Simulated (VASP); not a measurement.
OSZICAR of a VASP run on FeGe (space group P6/mmm):

File OSZICAR:
```
       N       E                     dE             d eps       ncg     rms          rms(c)
DAV:   1     0.565667902969E+03    0.56567E+03   -0.25312E+04  6379   0.355E+03
DAV:   2     0.246124956421E+02   -0.54106E+03   -0.51510E+03  5504   0.764E+02
DAV:   3    -0.871895609737E+02   -0.11180E+03   -0.10634E+03  5510   0.229E+02
DAV:   4    -0.942982411306E+02   -0.71087E+01   -0.69978E+01  6572   0.693E+01
DAV:   5    -0.944616400065E+02   -0.16340E+00   -0.16303E+00  6457   0.110E+01    0.251E+01
DAV:   6    -0.918850654713E+02    0.25766E+01   -0.77547E+01  6429   0.867E+01    0.262E+01
DAV:   7    -0.844578518913E+02    0.74272E+01   -0.22901E+01  6417   0.550E+01    0.666E+00
DAV:   8    -0.844798418707E+02   -0.21990E-01   -0.26013E+00  7617   0.105E+01    0.479E+00
DAV:   9    -0.844818541018E+02   -0.20122E-02   -0.34792E-01  5890   0.621E+00    0.206E+00
DAV:  10    -0.845227593912E+02   -0.40905E-01   -0.87166E-02  6714   0.259E+00    0.147E+00
DAV:  11    -0.845449890472E+02   -0.22230E-01   -0.29327E-02  7049   0.151E+00    0.107E+00
DAV:  12    -0.845467278044E+02   -0.17388E-02   -0.89561E-03  6548   0.135E+00    0.654E-01
DAV:  13    -0.845463876949E+02    0.34011E-03   -0.10502E-02  7554   0.155E+00    0.225E-01
DAV:  14    -0.845467690357E+02   -0.38134E-03   -0.26309E-03  6866   0.419E-01    0.795E-02
DAV:  15    -0.845468853785E+02   -0.11634E-03   -0.35119E-04  6491   0.347E-01    0.403E-02
DAV:  16    -0.845468961375E+02   -0.10759E-04   -0.56756E-05  6790   0.136E-01    0.194E-02
DAV:  17    -0.845468906152E+02    0.55223E-05   -0.17424E-05  6308   0.436E-02    0.810E-03
DAV:  18    -0.845468885687E+02    0.20465E-05   -0.16281E-06  4213   0.180E-02    0.377E-03
DAV:  19    -0.845468858497E+02    0.27190E-05   -0.50681E-07  2907   0.110E-02    0.110E-03
DAV:  20    -0.845468860312E+02   -0.18151E-06   -0.31948E-07  2830   0.522E-03
   1 F= -.84546886E+02 E0= -.84547153E+02  d E =-.845469E+02  mag=     5.9718
       N       E                     dE             d eps       ncg     rms          rms(c)
DAV:   1    -0.919899193920E+02   -0.74430E+01   -0.12682E+02  6253   0.167E+02    0.206E+01
DAV:   2    -0.894146043303E+02    0.25753E+01   -0.36623E+01  6429   0.722E+01    0.199E+01
DAV:   3    -0.854318677604E+02    0.39827E+01   -0.13343E+01  6363   0.397E+01    0.773E+00
DAV:   4    -0.847090070223E+02    0.72286E+00   -0.19290E+00  7183   0.137E+01    0.236E+00
DAV:   5    -0.846710913928E+02    0.37916E-01   -0.23230E-01  6708   0.459E+00    0.133E+00
DAV:   6    -0.846598783498E+02    0.11213E-01   -0.28206E-02  6218   0.206E+00    0.917E-01
DAV:   7    -0.846552078409E+02    0.46705E-02   -0.10948E-02  7107   0.111E+00    0.391E-01
DAV:   8    -0.846561481396E+02   -0.94030E-03   -0.38573E-03  6329   0.695E-01    0.113E-01
DAV:   9    -0.846562903341E+02   -0.14219E-03   -0.33131E-04  6119   0.203E-01    0.557E-02
DAV:  10    -0.846563002579E+02   -0.99237E-05   -0.84683E-05  6360   0.117E-01    0.227E-02
DAV:  11    -0.846562920553E+02    0.82026E-05   -0.38443E-05  6129   0.733E-02    0.875E-03
DAV:  12    -0.846562967506E+02   -0.46954E-05   -0.47584E-06  5295   0.217E-02    0.458E-03
DAV:  13    -0.846562973032E+02   -0.55254E-06   -0.75441E-07  2867   0.970E-03
   2 F= -.84656297E+02 E0= -.84656748E+02  d E =-.109411E+00  mag=     6.8908
       N       E                     dE             d eps       ncg     rms          rms(c)
DAV:   1    -0.856250727609E+02   -0.96878E+00   -0.14330E+01  6110   0.486E+01    0.734E+00
DAV:   2    -0.851164878674E+02    0.50858E+00   -0.33851E+00  6270   0.237E+01    0.644E+00
DAV:   3    -0.847986906257E+02    0.31780E+00   -0.10406E+00  6396   0.136E+01    0.277E+00
DAV:   4    -0.847041046545E+02    0.94586E-01   -0.21508E-01  7432   0.438E+00    0.960E-01
DAV:   5    -0.846941408796E+02    0.99638E-02   -0.26706E-02  7058   0.185E+00    0.447E-01
DAV:   6    -0.846915461026E+02    0.25948E-02   -0.64561E-03  6639   0.104E+00    0.206E-01
DAV:   7    -0.846914265813E+02    0.11952E-03   -0.91704E-04  6338   0.409E-01    0.108E-01
DAV:   8    -0.846913673088E+02    0.59272E-04   -0.19258E-04  6864   0.185E-01    0.567E-02
DAV:   9    -0.846913310228E+02    0.36286E-04   -0.26959E-05  6206   0.594E-02    0.203E-02
DAV:  10    -0.846913246568E+02    0.63660E-05   -0.11231E-05  6818   0.326E-02    0.619E-03
DAV:  11    -0.846913259507E+02   -0.12939E-05   -0.16696E-06  3986   0.121E-02    0.202E-03
DAV:  12    -0.846913262327E+02   -0.28206E-06   -0.24444E-07  2800   0.517E-03
   3 F= -.84691326E+02 E0= -.84690827E+02  d E =-.144440E+00  mag=     6.6884
       N       E                     dE             d eps       ncg     rms          rms(c)
DAV:   1    -0.846985971217E+02   -0.72712E-02   -0.10922E-01  6107   0.443E+00    0.630E-01
DAV:   2    -0.846951135527E+02    0.34836E-02   -0.25303E-02  6374   0.210E+00    0.578E-01
DAV:   3    -0.846924271891E+02    0.26864E-02   -0.77714E-03  6323   0.123E+00    0.231E-01
DAV:   4    -0.846917378955E+02    0.68929E-03   -0.15452E-03  7359   0.358E-01    0.958E-02
DAV:   5    -0.846916558895E+02    0.82006E-04   -0.26607E-04  6549   0.183E-01    0.367E-02
DAV:   6    -0.846916522231E+02    0.36665E-05   -0.62324E-05  7012   0.102E-01    0.147E-02
DAV:   7    -0.846916573567E+02   -0.51337E-05   -0.45180E-06  5254   0.191E-02    0.602E-03
DAV:   8    -0.846916617097E+02   -0.43529E-05   -0.74457E-07  3100   0.778E-03    0.345E-03
DAV:   9    -0.846916624266E+02   -0.71689E-06   -0.16613E-07  2767   0.561E-03
   4 F= -.84691662E+02 E0= -.84691296E+02  d E =-.144776E+00  mag=     6.7169
       N       E                     dE             d eps       ncg     rms          rms(c)
DAV:   1    -0.846929623139E+02   -0.13006E-02   -0.20770E-02  6107   0.193E+00    0.275E-01
DAV:   2    -0.846922707857E+02    0.69153E-03   -0.47997E-03  6366   0.913E-01    0.252E-01
DAV:   3    -0.846917680482E+02    0.50274E-03   -0.14514E-03  6326   0.530E-01    0.101E-01
DAV:   4    -0.846916317842E+02    0.13626E-03   -0.28852E-04  7343   0.154E-01    0.410E-02
DAV:   5    -0.846916184699E+02    0.13314E-04   -0.50235E-05  6600   0.799E-02    0.157E-02
DAV:   6    -0.846916215518E+02   -0.30818E-05   -0.11403E-05  6398   0.436E-02    0.642E-03
DAV:   7    -0.846916237261E+02   -0.21744E-05   -0.84942E-07  2860   0.941E-03    0.253E-03
DAV:   8    -0.846916254122E+02   -0.16861E-05   -0.18898E-07  2767   0.465E-03    0.156E-03
DAV:   9    -0.846916257706E+02   -0.35838E-06   -0.54672E-08  2761   0.290E-03
   5 F= -.84691626E+02 E0= -.84691321E+02  d E =-.144740E+00  mag=     6.7279
       N       E                     dE             d eps       ncg     rms          rms(c)
DAV:   1    -0.847194400312E+02   -0.27815E-01   -0.63452E-01  6752   0.625E+00    0.987E-01
DAV:   2    -0.847017877208E+02    0.17652E-01   -0.27434E-02  6753   0.255E+00    0.589E-01
DAV:   3    -0.846951865588E+02    0.66012E-02   -0.15851E-02  7051   0.223E+00    0.286E-01
DAV:   4    -0.846954233043E+02   -0.23675E-03   -0.53651E-03  6644   0.868E-01    0.108E-01
DAV:   5    -0.846953479845E+02    0.75320E-04   -0.63688E-04  7569   0.481E-01    0.582E-02
DAV:   6    -0.846953904208E+02   -0.42436E-04   -0.21945E-04  6569   0.140E-01    0.282E-02
DAV:   7    -0.846953872303E+02    0.31905E-05   -0.28000E-05  6056   0.117E-01    0.136E-02
DAV:   8    -0.846953865454E+02    0.68484E-06   -0.61644E-06  5819   0.310E-02
   6 F= -.84695387E+02 E0= -.84694919E+02  d E =-.376077E-02  mag=     6.7286
```

Question: Which electronic solver shows in the log?

Answer: It is blocked Davidson (ALGO = Normal, or the opening steps of other solvers). The INCAR had ALGO = Normal.

Question: How was spin treated?

Answer: Collinear spin (ISPIN = 2): the summary line carries one mag value, 6.73 μB in the cell.

Question: Can the final energy be trusted as converged?

Answer: The calculation finished and met its thresholds. It stopped with EDIFF = 1E-6, NELM = 100, NSW = 60 and EDIFFG = -0.02 after 6 ionic steps (r2SCAN meta-GGA, plane waves, VASP's PBE PAW potentials (set 64)). Energy and stress use the plane-wave basis of the starting cell. The run ended ferromagnetic. Other spin orders were not tried in this run. Hexagonal FeGe is known as an antiferromagnet whose iron layers alternate along c, an order this one-layer cell can't hold, so the energy is converged for the ferromagnetic state only.

The structure comes from a computed database's FeGe entry (P6/mmm); how it stands against other phases isn't given here. This run relaxes it. Symmetry was kept, so distortions that lower it aren't found. The start is the result of an earlier pass.
